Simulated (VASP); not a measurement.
A convergence study with VASP on HfN (rock salt): a few settings are varied, all else stays as given below, so the limit is that of these other settings. The cell's lengths are 1 % over those of the tabulated start and one atom is moved, so it is off equilibrium.

```xyz
2
Lattice="0.0000 2.2826 2.2826 2.2826 0.0000 2.2826 2.2826 2.2826 0.0000" Properties=species:S:1:pos:R:3 pbc="T T T"
Hf     0.0000     0.0000     0.0000
N      2.3432     2.2826     2.2826
```

Method: PBE GGA, VASP's PBE PAW potentials (set 64) (plane waves; VASP 6.6.1). The last row used: LREAL = Auto, 700 eV cut-off, 11×11×11 Γ-centred mesh, first-order Methfessel-Paxton smearing of 0.10 eV, potentials Hf_pv N.

```
setting                                        E (eV/atom)  pressure (GPa)  largest force (eV/Å)  plane waves
---------------------------------------------  -----------  --------------  --------------------  -----------
ENCUT = 400, LREAL = .FALSE., PREC = Normal       -10.8647           -7.69                 0.621          444
ENCUT = 500, LREAL = .FALSE., PREC = Normal       -10.8628           -4.80                 0.620          620
ENCUT = 600, LREAL = .FALSE., PREC = Normal       -10.8636           -4.85                 0.621          821
ENCUT = 700, LREAL = .FALSE., PREC = Normal       -10.8655           -4.85                 0.622         1011
ENCUT = 500, LREAL = .FALSE., PREC = Accurate     -10.8628           -4.80                 0.620          620
ENCUT = 600, LREAL = .FALSE., PREC = Accurate     -10.8636           -4.85                 0.621          821
ENCUT = 400, LREAL = Auto, PREC = Normal        (withheld)      (withheld)                 0.621          444
ENCUT = 500, LREAL = Auto, PREC = Normal          -10.8627           -4.80                 0.620          620
ENCUT = 600, LREAL = Auto, PREC = Normal          -10.8638           -4.88                 0.621          821
ENCUT = 700, LREAL = Auto, PREC = Normal          -10.8657           -4.84                 0.623         1011
ENCUT = 400, LREAL = Auto, PREC = Accurate        -10.8637           -7.77                 0.621          444
ENCUT = 500, LREAL = Auto, PREC = Accurate        -10.8630           -4.81                 0.620          620
ENCUT = 600, LREAL = Auto, PREC = Accurate      (withheld)           -4.85                 0.621          821
ENCUT = 700, LREAL = Auto, PREC = Accurate        -10.8660           -4.84                 0.622         1011
```

Question: Some entries are withheld; supply them.

Answer: 
- ENCUT = 400, LREAL = Auto, PREC = Normal, E (eV/atom): -10.8644
- ENCUT = 400, LREAL = Auto, PREC = Normal, pressure (GPa): -7.68
- ENCUT = 600, LREAL = Auto, PREC = Accurate, E (eV/atom): -10.8639

Left out are rungs that failed or repeat a setting and relaxations that didn't move; long series are thinned to 24 rows.

The compound is HfN in the rock salt structure. The cell was not relaxed at this level, it is distorted from the ideal structure. The electron count is odd and the run is not spin-polarised, which forces a metal.
